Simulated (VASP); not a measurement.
Write the native input for VASP 6.6.1 that does the following.

- Task: single point
- Functional: PBE
- Potentials or basis: VASP PAW PBE potentials, release 64 (Ra_sv, F)
- Cutoff: 520 eV
- k mesh: 7 × 7 × 7
- Occupations: fermi-dirac, width 0.05 eV
- Spin: no spin polarisation
- Dipole correction: no
- Further INCAR settings: ALGO = Normal; EDIFF = 1e-06; NBANDS = 19

The structure of RaF2 lies in POSCAR:

```
RaF2
1.0
    0.0000000000      3.1409676979      3.1409676979
    3.1409676979      0.0000000000      3.1409676979
    3.1409676979      3.1409676979      0.0000000000
Ra F
1 2
Direct
    0.0000000000      0.0000000000      0.0000000000
    0.7500000000      0.7500000000      0.7500000000
    0.2500000000      0.2500000000      0.2500000000
```

The cell isn't the ideal one: volume scaled by 0.96.

The input as run:

INCAR

```
PREC = Accurate ; ENCUT = 520
EDIFF = 1E-6 ; ISMEAR = -1
SIGMA = 0.05 ; LREAL = F
LASPH = T ; NELM = 60
ALGO = Normal ; ISIF = 2
LWAVE = F ; LCHARG = T
GGA = PE ; LELF = T
LVHAR = T ; NBANDS = 19
```

KPOINTS

```
Automatic mesh
0
Gamma
  7 7 7
```

Potentials or basis: VASP PAW PBE potentials, release 64 (Ra_sv, F).

Command:

```console
$ cat potpaw_PBE.64/Ra_sv/POTCAR potpaw_PBE.64/F/POTCAR > POTCAR
$ mpirun -np 1 vasp_std > vasp.out
```

Results of the run:

* Pressure: 4.4 GPa
* Band gap on the k mesh: 6.22 eV, indirect (least direct gap 6.41 eV)

Caveat: spin-orbit coupling is left out, which moves the levels of the heavy elements; an odd mesh through Γ misses points on the zone boundary, where band edges often lie.

It took 27 s on 1 thread of Intel(R) Xeon(R) 6975P-C (Granite Rapids), with other jobs on the host, peak memory 0.21 GiB.
